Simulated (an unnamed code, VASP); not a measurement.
# TiSi: VASP beside the unnamed code, part 2 of 2

One calculation is typed for both programs; each brings its own data sets. How far apart do they land? The cell is generated by rule, not measured, and may not be a known phase. The two relaxations start from unlike cells of this crystal (the structure described is the unnamed code's start), so only their ends are compared.

VASP 6.6.1 and the unnamed code.

So far: The starting structure; the unnamed code: relaxation of cell and atoms, PBEsol; VASP: relaxation of cell and atoms, PBEsol.

## 3. VASP: relaxation of cell and atoms, PBEsol (continued)

Level of this step: PBEsol; plane waves and PAW (Ti_sv, Si); invented cell (VASP).

Numbers of over 12 decimals in the logs are rounded to 6 here.

OUTCAR, selected parts (step 3):

```text
ion  position               nearest neighbor table
   1  0.000  0.960  0.040-   4 2.66   4 2.66   3 2.66   3 2.66   3 2.76   3 2.76   4 2.76   4 2.76

  LATTYP: Found a base centered orthorhombic cell.
 ALAT       =     5.8524120762
 B/A-ratio  =     1.2300598680
 C/A-ratio  =     0.4581099449

 Subroutine GETGRP returns: Found  8 space group operations
 (whereof  4 operations were pure point group operations)

The static configuration has the point symmetry C_2v.
 The point group associated with its full space group is D_2h.

 Found    147 irreducible k-points:

   k-points           NKPTS =    147   k-points in BZ     NKDIM =    147   number of bands    NBANDS=     22

   dimension x,y,z NGX =    20 NGY =   36 NGZ =   36
   dimension x,y,z NGXF=    40 NGYF=   72 NGZF=   72

   ENCUT  =  500.0 eV  36.75 Ry    6.06 a.u.   4.89  8.46  8.46*2*pi/ulx,y,z

   NELECT =      32.0000    total number of electrons

 k-points in reciprocal lattice and weights: Automatic mesh
   0.00000000  0.00000000  0.00000000       0.001
   0.08333333  0.00000000  0.00000000       0.003
   0.16666667  0.00000000  0.00000000       0.003
   0.25000000  0.00000000  0.00000000       0.003
   0.33333333  0.00000000  0.00000000       0.003
   0.41666667  0.00000000  0.00000000       0.003
   0.50000000  0.00000000  0.00000000       0.001
   0.00000000  0.12500000  0.00000000       0.005
   0.08333333  0.12500000  0.00000000       0.010
[...]
0.41666667  0.50000000  0.50000000       0.003
   0.50000000  0.50000000  0.50000000       0.001

 average (electrostatic) potential at core
       1 -69.8080       2 -69.8080       3 -78.6636       4 -78.6636

 E-fermi :  10.6181

 k-point     1 :       0.0000    0.0000    0.0000
  band No.  band energies     occupation
    ...
     12       7.2576      2.00000
     13       7.7747      2.00000
     14       8.5621      2.00000
     15       9.0564      2.00000
     16       9.1596      2.00000
     17      12.2609     -0.00000
     18      12.5064     -0.00000
     19      12.6388     -0.00000
     20      13.0771     -0.00000
     21      13.4622     -0.00000
    ...

 k-point     2 :       0.0833    0.0000    0.0000
  band No.  band energies     occupation
    ...
     12       7.2299      2.00000
     13       7.8495      2.00000
     14       8.6324      2.00000
     15       9.1090      2.00000
     16       9.3643      2.00000
     17      12.1342     -0.00000
     18      12.5274     -0.00000
     19      12.6861     -0.00000
     20      12.8524     -0.00000
     21      12.9964     -0.00000
    ...

 k-point     3 :       0.1667    0.0000    0.0000
  band No.  band energies     occupation
    ...
     12       7.1433      2.00000
     13       8.0039      2.00000
     14       8.7581      2.00000
     15       9.1411      2.00000
     16      10.0001      2.00000
     17      12.0125     -0.00000
     18      12.1593     -0.00000
     19      12.2811     -0.00000
     20      12.4668     -0.00000
     21      12.9945     -0.00000
    ...

  Total       -0.0001156     -0.0063636      0.0011309      0.0000000      0.0000000      0.0000000
  in kB       -0.0032785     -0.1804017      0.0320587      0.0000000      0.0000000      0.0000000
  external PRESSURE =      -0.0505405 kB  Pullay stress =       0.0000000 kB

  energy-cutoff  :      500.00
  volume of cell :       56.52
      direct lattice vectors                 reciprocal lattice vectors
    -2.681677543  0.000000000  0.000000000    -0.372900911  0.000000000  0.000000000
     0.000000000 -2.921765349 -3.606542602     0.000000000 -0.171129417 -0.138636932
     0.000000000 -2.921765349  3.606542602     0.000000000 -0.171129417  0.138636932

 POSITION                                       TOTAL-FORCE (eV/Angst)
 -----------------------------------------------------------------------------------
      0.00000     -2.92177     -3.32325         0.000000     -0.000000     -0.003284
      0.00000     -2.92177     -0.28329         0.000000     -0.000000      0.003284
     -1.34084     -1.71587      1.80327         0.000000     -0.003164      0.000000
     -1.34084     -4.12767      1.80327         0.000000      0.003164      0.000000
 -----------------------------------------------------------------------------------
    total drift:                               -0.000000     -0.000044      0.000000

  FREE ENERGIE OF THE ION-ELECTRON SYSTEM (eV)
  ---------------------------------------------------
  free  energy   TOTEN  =       -30.6570938330 eV

  energy  without entropy=      -30.6576382941  energy(sigma->0) =      -30.65727532

 reached required accuracy - stopping structural energy minimisation

 total charge
# of ion       s       p       d       tot
------------------------------------------
    1        2.204   6.133   2.075  10.412
    2        2.204   6.133   2.075  10.412
    3        0.748   0.916   0.000   1.665
    4        0.748   0.916   0.000   1.665
--------------------------------------------------
tot          5.904  14.099   4.150  24.153

[... 3 further parts left out ...]
```

CONTCAR:

```
TiSi
   1.00000000000000
    -2.6816775434753271    0.0000000000000000    0.0000000000000000
     0.0000000000000000   -2.9217653487799855   -3.6065426019492168
     0.0000000000000000   -2.9217653487799855    3.6065426019492168
  Ti              Si
     2     2
Direct
     0.0000000000000000    0.9607250990498610    0.0392749009501391
     0.0000000000000000    0.5392749009501390    0.4607250990498609
     0.5000001623999992    0.0436349742315038    0.5436351367315047
     0.5000001623999992    0.4563651881684955    0.9563650257684964
```

## 4. Differences

Known differences besides the potentials themselves: the cutoff is 420 eV in the unnamed code and 500 eV in VASP; the unnamed code makes its cores anew for this functional, VASP keeps those of its PBE data sets; the unnamed code adds a Pulay correction to the stress that steers its cell, VASP none. Total energies have different zeros and are not compared.

Compared:

| quantity | unnamed code | VASP | difference |
| --- | --- | --- | --- |
| volume (Å³) | 56.50 | 56.52 | -0.04 % |
| edge a after relaxation, in the typed setting (Å) | 2.682 | 2.682 | +0.00 % |
| edge b after relaxation, in the typed setting (Å) | 4.641 | 4.641 | -0.01 % |

## 5. Summary of results

```json
{"difference in volume (relaxation of cell and atoms, PBEsol)": "-0.036 %"}
```

In words: The difference in volume is -0.036 % (relaxation of cell and atoms, PBEsol), within the 1.2 % picked in this series as the mark of a large difference, as far as the stopping tolerances let one tell. 3 further pairs of this series are not shown here. How closely two codes agree says nothing of how well the functional describes the real material.

Wall times of the underlying runs (cell relaxation, PBEsol, TiSi, 4 atoms, k-mesh 12×8×8), on shared hosts:

| program | cutoff | hardware | wall time |
| --- | --- | --- | --- |
| VASP | 500 eV | 2 MPI ranks of Intel Xeon 6975P-C (Granite Rapids) | not given |
| unnamed code | 420 eV | 4 threads of Arm Neoverse V2 | 33 s |

[Lines on the potential files, build, host, timing and source positions are cut from VASP's logs without a mark.]

[Logs are printed without paths, hosts, clocks, repeated set-up lines and the standing remarks that a program may print on its own settings, such as how far it seeks lower states.]

[Hosts, paths, dates, database ids (printed as entryN), source tags and the programs' standing remarks are cut or masked in the printed files.]

[VASP runs that did not converge can be left out without a line of their own.]
